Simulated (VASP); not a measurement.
These are PBEsol GGA, VASP's PBE PAW potentials (set 64) (plane waves; VASP) values and carry that method's errors.

VASP input:

File KPOINTS:
```
K-points
0
gamma
  7 7 3
```

### POSCAR
```
CdSe
1
    3.6523564240    -0.0000000064    -0.0000000000
   -1.8261782176     3.1629401408     0.0000000000
   -0.0000000000     0.0000000000     7.1223036240
Cd Se
2 2
Direct
  0.3333330000   0.6666670000   0.0222900648
  0.6666670000   0.3333330000   0.5222900648
  0.3333330000   0.6666670000   0.3527099352
  0.6666670000   0.3333330000   0.8527099352
```

INCAR:
```
! general
SYSTEM  = CdSe
PREC    = Accurate
ENCUT   = 500
LREAL   = F
LASPH   = T

! electronic loop
EDIFF   = 1E-6
NELM    = 100
ALGO    = Normal
LMAXMIX = 4

! smearing
ISMEAR  = 0
SIGMA   = 0.05

! functional
GGA     = PS

! ions
IBRION  = 2
NSW     = 40
ISIF    = 3
EDIFFG  = -0.02
PSTRESS = 300

! output
LWAVE   = F
LCHARG  = F
```

POTCAR, in this order: Cd Se (PBE.64 set). Program: vasp_std.

What VASP printed:

File OSZICAR:
```
       N       E                     dE             d eps       ncg     rms          rms(c)
DAV:   1     0.256291657379E+03    0.25629E+03   -0.17907E+04  1408   0.150E+03
DAV:   2     0.130758647726E+01   -0.25498E+03   -0.25003E+03  1546   0.369E+02
DAV:   3    -0.108387900611E+02   -0.12146E+02   -0.12103E+02  1708   0.822E+01
DAV:   4    -0.109254190617E+02   -0.86629E-01   -0.86608E-01  1534   0.664E+00
DAV:   5    -0.109260192295E+02   -0.60017E-03   -0.60010E-03  1714   0.503E-01    0.172E+01
DAV:   6    -0.100357781670E+02    0.89024E+00   -0.19834E+00  1848   0.191E+01    0.121E+01
DAV:   7    -0.998668175465E+01    0.49096E-01   -0.13046E+00  1576   0.752E+00    0.217E+00
DAV:   8    -0.995694504255E+01    0.29737E-01   -0.22768E-01  1480   0.590E+00    0.679E-01
DAV:   9    -0.995636807136E+01    0.57697E-03   -0.22117E-02  1672   0.156E+00    0.216E-01
DAV:  10    -0.995635283903E+01    0.15232E-04   -0.72188E-04  1552   0.324E-01    0.657E-02
DAV:  11    -0.995636220804E+01   -0.93690E-05   -0.69615E-05  1612   0.652E-02    0.161E-02
DAV:  12    -0.995636390681E+01   -0.16988E-05   -0.50575E-06  1640   0.201E-02    0.102E-02
DAV:  13    -0.995636365041E+01    0.25640E-06   -0.21319E-06  1190   0.150E-02
   1 F= 0.54498275E+01 E0= 0.54500040E+01  d E =0.544983E+01
       N       E                     dE             d eps       ncg     rms          rms(c)
DAV:   1    -0.998516498900E+01   -0.28801E-01   -0.27396E-02  1576   0.190E+00    0.237E-01
DAV:   2    -0.998418426271E+01    0.98073E-03   -0.29497E-03  1624   0.793E-01    0.105E-01
DAV:   3    -0.998408626886E+01    0.97994E-04   -0.25115E-04  1636   0.152E-01    0.898E-02
DAV:   4    -0.998405781492E+01    0.28454E-04   -0.49928E-05  1474   0.609E-02    0.120E-02
DAV:   5    -0.998405460472E+01    0.32102E-05   -0.17062E-05  1624   0.615E-02    0.736E-03
DAV:   6    -0.998405436386E+01    0.24086E-06   -0.21825E-06   856   0.116E-02
   2 F= 0.54499096E+01 E0= 0.54501068E+01  d E =0.821438E-04
       N       E                     dE             d eps       ncg     rms          rms(c)
DAV:   1    -0.996485294163E+01    0.19202E-01   -0.14017E-02  1582   0.136E+00    0.169E-01
DAV:   2    -0.996434272566E+01    0.51022E-03   -0.15265E-03  1612   0.571E-01    0.750E-02
DAV:   3    -0.996429543122E+01    0.47294E-04   -0.13008E-04  1654   0.109E-01    0.640E-02
DAV:   4    -0.996428787939E+01    0.75518E-05   -0.25940E-05  1468   0.447E-02    0.875E-03
DAV:   5    -0.996428647409E+01    0.14053E-05   -0.89061E-06  1498   0.446E-02    0.537E-03
DAV:   6    -0.996428675544E+01   -0.28135E-06   -0.11283E-06   770   0.829E-03
   3 F= 0.54498119E+01 E0= 0.54499946E+01  d E =-.156090E-04
```

**OUTCAR**
```
------------------------ aborting loop because EDIFF is reached ----------------------------------------
  FORCE on cell =-STRESS in cart. coord.  units (eV):
  Direction    XX          YY          ZZ          XY          YZ          ZX
  --------------------------------------------------------------------------------------
  Total       15.4134566     15.4144696     15.4199259     -0.0000001      0.0000000      0.0000000
  in kB      299.9875048    300.0072212    300.1134156     -0.0000012      0.0000000      0.0000000
  external PRESSURE =       0.0360472 kB  Pullay stress =     300.0000000 kB
  volume of cell :       82.32
      direct lattice vectors                 reciprocal lattice vectors
     3.652760761 -0.000000007  0.000000000     0.273765534  0.158062143  0.000000000
    -1.826380387  3.163312820 -0.000000000     0.000000001  0.316124284  0.000000000
     0.000000000  0.000000000  7.124331036     0.000000000  0.000000000  0.140364056
  FREE ENERGIE OF THE ION-ELECTRON SYSTEM (eV)
  ---------------------------------------------------
  free  energy   TOTEN  =        -9.9642867554 eV

  energy  without entropy=       -9.9639212512  energy(sigma->0) =       -9.96410400
  enthalpy is  TOTEN    =         5.4498118586 eV   P V=       15.4140986141

 reached required accuracy - stopping structural energy minimisation
```
(Selected blocks of OUTCAR.)

**CONTCAR**
```
CdSe
   1.00000000000000
     3.6527607613028046   -0.0000000070831690    0.0000000000000000
    -1.8263803868429935    3.1633128200791125   -0.0000000000000000
     0.0000000000000000    0.0000000000000000    7.1243310355108207
  Cd              Se
     2     2
Direct
     0.3333321682910508    0.6666653365820873    0.0222785771548672
     0.6666678317089492    0.3333346634179127    0.5222785771548673
     0.3333320808023461    0.6666651616046773    0.3527214228451327
     0.6666679191976539    0.3333348383953227    0.8527214228451327
```

### OUTCAR
```
 val. band max:        4.2644582264   @ k =   0.0000   0.0000   0.0000

 cond. band min:       4.3256170549   @ k =   0.0000   0.0000   0.0000


 Fermi energy:         4.3036374971

 k-point     1 :       0.0000    0.0000    0.0000
  band No.  band energies     occupation
      1     -10.9786      2.00000
      2     -10.2970      2.00000
      3      -5.8422      2.00000
      4      -5.4713      2.00000
      5      -5.4712      2.00000
      6      -5.3201      2.00000
      7      -5.3201      2.00000
      8      -4.9510      2.00000
      9      -4.9509      2.00000
     10      -4.8830      2.00000
     11      -4.8830      2.00000
     12      -4.8535      2.00000
     13      -3.5021      2.00000
     14       2.4985      2.00000
     15       3.1971      2.00000
     16       3.1973      2.00000
     17       4.2643      1.73364
     18       4.2645      1.73221
     19       4.3256      0.53416
     20       7.8812      0.00000
     21       9.0499      0.00000
     22      10.7258      0.00000

 k-point     2 :       0.1429   -0.0000    0.0000
  band No.  band energies     occupation
      1     -10.8318      2.00000
      2     -10.2123      2.00000
      3      -5.8083      2.00000
      4      -5.4484      2.00000
      5      -5.4400      2.00000
      6      -5.3084      2.00000
      7      -5.2632      2.00000
      8      -5.0066      2.00000
      9      -4.9737      2.00000
     10      -4.9343      2.00000
     11      -4.8687      2.00000
     12      -4.6825      2.00000
     13      -3.2492      2.00000
     14       1.9024      2.00000
     15       2.3628      2.00000
     16       2.7976      2.00000
     17       2.8142      2.00000
     18       4.0597      2.00000
     19       5.2903      0.00000
     20       8.7604      0.00000
     21       9.4506      0.00000
     22       9.9024      0.00000

 k-point     3 :       0.2857   -0.0000    0.0000
  band No.  band energies     occupation
      1     -10.4746      2.00000
...
```

The structure was generated: CdSe was put into the wurtzite type (P6_3mc), a known phase of it at ambient pressure. This run relaxes it under an external pressure of 30 GPa, where real CdSe has long left wurtzite for denser phases such as rock salt, so the compressed cell is hypothetical. Symmetry was kept, so distortions that lower it aren't found.
